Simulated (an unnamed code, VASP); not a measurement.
# Cross-check of Ir between VASP and the unnamed code

One calculation is typed for both programs; each brings its own data sets. How far apart do they land? The cell is taken from a series of runs on this material, whose earlier steps may have relaxed, scaled, displaced or heated it; both programs get it as it stands.

Program: the unnamed code. Level of theory: plane waves, with VASP 6.6.1 beside it; PBEsol. Results are calculated unless marked as measured.

### 1. The starting structure

The cell holds 3 atoms: 3 Ir. Cell: a = 2.664 Å, b = 2.664 Å, c = 32.668 Å, α = 90.0°, β = 90.0°, γ = 120.0°. Vacuum lies along c.

### 2. The unnamed code: zone-centre phonons, PBEsol

The unnamed code runs on its PAW soft_1 files.

Second derivatives magnify differences that forces hide, and they need a tight electronic threshold.

input.yaml reads:

```yaml
crystal:
  lattice:
    - [2.6643517028, 2.8326e-06, 0.0]
    - [-1.3321783045, 2.307394843, 0.0]
    - [0.0, 0.0, 32.6680736092]
  atoms:
    - { symbol: Ir, position: [0.0, 0.0, 0.2002429657] }
    - { symbol: Ir, position: [0.3333333333, 0.6666666667, 0.2668362115] }
    - { symbol: Ir, position: [0.6666666667, 0.3333333333, 0.3334294573] }
  periodic: [true, true, false]
kpoints:
  mp_grid: { grid: [18, 18, 1] }
hamiltonian:
  xc: pbesol
  pseudopotentials: { kind: paw, paw: { folder: soft_1 }, xc_functional: pbe }
scf:
  occupations: { method: methfessel_paxton, width: 0.2 }
output:
  eigenvalues: true
phonons:
  method: dfpt
```

Started as:

```
> dft run input.yaml --threads 4 --pin off --max-ram 16384MiB --backend cpu --events-out ev --progress --plain --runs-dir out
```

Numbers of over 12 decimals in the logs are rounded to 6 here.

The log of the run:

```text
Warning: crystal.symmetry: narrowed to the stabiliser of the run's FFT grids — unitary ops 12 → 6. A phonons.method: dfpt run fills in the rows of the dynamical matrix that it does not solve by its symmetry operations, which is exact only for operations that map its FFT grids onto themselves: filled in by any other, the frequencies could depend on the order in which like atoms are typed, or, by more than the grids' own error, on where the crystal sits among the grids' points. Excluded: 6 operations. The run can therefore solve more perturbations, solve them on more k-points, or both, and cost more. [rest of the remark cut]
Engine: dft, aarch64-unknown-linux-gnu
Pseudopotentials: kind: paw
Pseudopotential: Ir, paw, valence charge 17, recommended cutoff 420 eV (normal), soft_1/Ir.paw
Functional definition: PBEsol
  exchange = pbesol_x
  correlation = pbesol_c
Crystal: 3 atoms, lattice volume = 200.834 Å³
Basis set: ecut = 420 eV, 3991 PW (Γ), exchange–correlation on 36×36×450 points (8 copies of the dense FFT grid, shifted against one another)
Bands: 31, of which v1, the nominal top of the filled ones, is band 26 counted from 1 (25 counted from 0)
Symmetry: 12 space group operations
k-points: 91 of 324 (irreducible under 2 space group operations, time reversal used)
Non-local potential: Ir, projectors of the file, l = 0: 3, l = 1: 2, l = 2: 2, l = 3: 1
PAW form: soft (Blöchl's): semilocal exchange-correlation on the pseudo side does not see the compensation charge
PAW frozen core: Ir, regenerated for the run's functional, and the local potential with it (the file was generated under x = pbe(κ = 0.804, μ = 0.219515), c = pbe(β = 0.066725))
PAW one-centre angular grid: Ir, 590 points (default); XC on 64 Gauss nodes
Initial density: superposition of atomic densities (neutral atoms: chi_scale 0, normalization atom)
Initial wavefunctions: pseudopotential atomic-orbital guess
Functional: x = pbesol(κ = 0.804, μ = 0.123457), c = pbesol(β = 0.046)
SCF iter   1: F=—  HF=-35399.708684 eV  |F-HF|=—  |Δ(HF+E_count)|=         —  Δρ=2.48e-2  dr2=1.66e0  ethr=3.10e-3  ⟨swp⟩=16.7  Hψ=53185  notcnv=0  defer=110
automatic band count: the SCF goes on with 36 bands, as 31 were too few: they end inside the smearing window of the response
preconditioner: auto → LDOS  [metal: Δε(μ)=0.026 eV  Ē_g=10.148 eV  σ=0.200 eV  W_gap=0.11  n_scr=22 (ndim 8)  ℏωp=13.6 eV  f_vac=0.736  D(μ)=3.57/eV (n_scr^D=18)  β→1.0]
SCF iter   2: F=—  HF=-35399.689002 eV  |F-HF|=—  |Δ(HF+E_count)|=   1.97e-2  S|Δr|=    0.00e0  Δρ=2.22e-2  dr2=1.72e0  ethr=3.10e-3  ⟨swp⟩=3.9  Hψ=9350  notcnv=0  defer=276
SCF iter   3: F=—  HF=-35399.229509 eV  |F-HF|=—  |Δ(HF+E_count)|=   4.59e-1  S|Δr|=    0.00e0  Δρ=3.09e-3  dr2=4.66e-2  ethr=3.10e-3  ⟨swp⟩=3.4  Hψ=7350  notcnv=0  defer=295
SCF iter   4: F=—  HF=-35399.236936 eV  |F-HF|=—  |Δ(HF+E_count)|=   7.43e-3  S|Δr|=    0.00e0  Δρ=1.73e-3  dr2=6.26e-3  ethr=9.13e-5  ⟨swp⟩=3.3  Hψ=7207  notcnv=0  defer=285
SCF iter   5: F=—  HF=-35399.235389 eV  |F-HF|=—  |Δ(HF+E_count)|=   1.55e-3  S|Δr|=    0.00e0  Δρ=4.42e-4  dr2=6.53e-4  ethr=1.23e-5  ⟨swp⟩=3.7  Hψ=7161  notcnv=0  defer=285
SCF iter   6: F=—  HF=-35399.235474 eV  |F-HF|=—  |Δ(HF+E_count)|=   8.46e-5  S|Δr|=    0.00e0  Δρ=2.88e-4  dr2=1.39e-4  ethr=1.28e-6  ⟨swp⟩=3.8  Hψ=7511  notcnv=0  defer=285
SCF iter   7: F=—  HF=-35399.235445 eV  |F-HF|=—  |Δ(HF+E_count)|=   2.86e-5  S|Δr|=    0.00e0  Δρ=1.18e-4  dr2=1.96e-5  ethr=2.72e-7  ⟨swp⟩=3.4  Hψ=5987  notcnv=0  defer=285
SCF iter   8: F=—  HF=-35399.235438 eV  |F-HF|=—  |Δ(HF+E_count)|=   7.01e-6  S|Δr|=    0.00e0  Δρ=6.23e-5  dr2=6.47e-6  ethr=3.84e-8  ⟨swp⟩=3.6  Hψ=7258  notcnv=0  defer=285
SCF iter   9: F=—  HF=-35399.235438 eV  |F-HF|=—  |Δ(HF+E_count)|=   4.54e-7  S|Δr|=    0.00e0  Δρ=2.02e-5  dr2=6.63e-7  ethr=1.27e-8  ⟨swp⟩=4.1  Hψ=7390  notcnv=0  defer=285
SCF iter  10: F=—  HF=-35399.235408 eV  |F-HF|=—  |Δ(HF+E_count)|=   3.00e-5  S|Δr|=    0.00e0  Δρ=2.52e-6  dr2=1.33e-8  ethr=1.30e-9  ⟨swp⟩=3.5  Hψ=7305  notcnv=0  defer=285
SCF iter  11: F=—  HF=-35399.235408 eV  |F-HF|=—  |Δ(HF+E_count)|=   1.11e-9  S|Δr|=    0.00e0  Δρ=5.68e-7  dr2=2.65e-10  ethr=2.60e-11  ⟨swp⟩=4.2  Hψ=7998  notcnv=0  defer=285
SCF iter  12: F=—  HF=-35399.235408 eV  |F-HF|=—  |Δ(HF+E_count)|=   2.28e-9  S|Δr|=    0.00e0  Δρ=1.24e-7  dr2=5.01e-11  ethr=1.00e-12  ⟨swp⟩=4.0  Hψ=7398  notcnv=0  defer=285
SCF iter  13: F=-35399.235408 eV  HF=-35399.235408 eV  |F-HF|=2.91e-11  |Δ(HF+E_count)|=  4.51e-10  S|Δr|=    0.00e0  Δρ=3.52e-8  dr2=4.23e-12  ethr=1.00e-12  ⟨swp⟩=30.3  Hψ=33788  notcnv=0
SCF 1 converged in 13 iterations: F = -35399.235408 eV  dr2 = 4.23e-12
  greatest PAW one-centre occupation: 1.000 electrons in one spin orbital (limit 2), on the Ir atom at site 1 (counted from 0), in its partial waves of l = 0
DFPT response loops at Γ: preconditioner auto → none (partly filled bands, converged f_vac=0.739); β = 0.50; Broyden in place of MSR1
SCF converged after 13 iterations
Stability not checked: this state was not tested for a lower state beside it, because cold or Methfessel-Paxton smearing, or corrected tetrahedra, fill the levels in a way that the test cannot read (fill_not_monotonic; see scf.lower_state_search)
Free energy (F): -35399.235408 eV
Harris-Foulkes:  -35399.235408 eV  (|F-HF|=2.91e-11)
Internal energy: -35399.231465 eV  (E = F + TS)
E sigma→0 (E₀):  -35399.234423 eV
Entropy (-TS):   -0.003943 eV (-1.314 meV/atom)
Fermi energy:    -5.490251 eV
Step filling:    the computed levels leave a gap of 0.0000 eV = 0.0 smearing widths at the electron count; against every level under it full and every level over it empty, smearing changes F+E_penalty+E_count by -3.406 meV and its σ→0 estimate by -2.420 meV
--- Per-component energies (eV) ---
  E_band       = -1834.890906
  E_kinetic    = 1619.847127
  E_local      = -235439.339256  (includes V_loc(G=0)·N_el)
  E_nonlocal   = 580.556280
  E_hartree    = 116510.226776
  E_xc         = -685.628015
  E_vxc        = -767.125710  (∫ρ·V_xc dr)
  E_paw        = -27390.344538  (= ΣΔE_a)
  E_vpaw       = -849.283351  (= ΣTr[D̂ρ^β])
  E_aug_tail   = 0.001023  (compensation charges beyond the density's cutoff)
  E_ewald      = 109404.653092
  E_core_change = 0.796044  (= ΣΔE_core)
  E_smearing   = -0.003943  (= −TS)
  E_closure    = -0.000000  (closes the sum)
  Σ components = -35399.235408   (vs F -35399.235408, Δ=0.00e0)
--- Band table (eV; the first three rows and the last of 91) ---
  k-point 0: bands = [... 22 lower, -8.6359, -6.8519, -6.6386, -6.6386, -5.7779, -5.7779, -5.4283, -4.7264, ... 6 higher]
  k-point 1: bands = [... 22 lower, -8.5282, -7.1440, -6.6999, -6.6813, -6.0393, -5.7695, -5.4343, -4.7205, ... 6 higher]
  k-point 2: bands = [... 22 lower, -8.2103, -7.6405, -6.9338, -6.8230, -6.5063, -5.7705, -4.8405, -4.7033, ... 6 higher]
  k-point 90: bands = [... 22 lower, -7.2917, -6.8705, -6.0087, -5.0671, -4.2961, -2.0652, -1.4056, 0.3282, ... 6 higher]
  ° read free of the cell's end (the report's vacuum.weakly_bound_levels)
--- Phonons (Γ-DFPT): 6 representative perturbations + reference, on 91 of 324 k-points (Σ response iterations 30) ---
  ASR residual: 2.704e-4 → 0.000e0 eV/Å²; symmetrization residual: 2.944e-4 eV/Å²
  The last average, over the group as it would stand without the narrowing to the FFT grids, took up to 2.306e-5 eV/Å² of the zone centre's force constants
  ASR residual per site (eV/Å²): 2.70e-4 2.68e-4 2.24e-4
  Γ frequencies (cm⁻¹): 0.00 0.00 0.00 66.82 66.82 122.99 122.99 134.96 208.76
  non-analytic LO–TO correction: not included (Born effective charges unavailable; polar crystals: no LO–TO splitting at Γ)
```

Run time: 2 min. Hardware: 4 threads of Arm Neoverse V2, shared host; peak memory 1.7 GiB.

The column dr2 measures how far the density is from self-consistency, as an energy; F and HF (Harris–Foulkes) agree once it is small.

(Continued in part 2 of 2.)

[Lines on the potential files, build, host, timing and source positions are cut from VASP's logs without a mark.]

[Logs are printed without paths, hosts, clocks, repeated set-up lines and the standing remarks that a program may print on its own settings, such as how far it seeks lower states.]

[Hosts, paths, dates, database ids (printed as entryN), source tags and the programs' standing remarks are cut or masked in the printed files.]

[VASP runs that did not converge can be left out without a line of their own.]
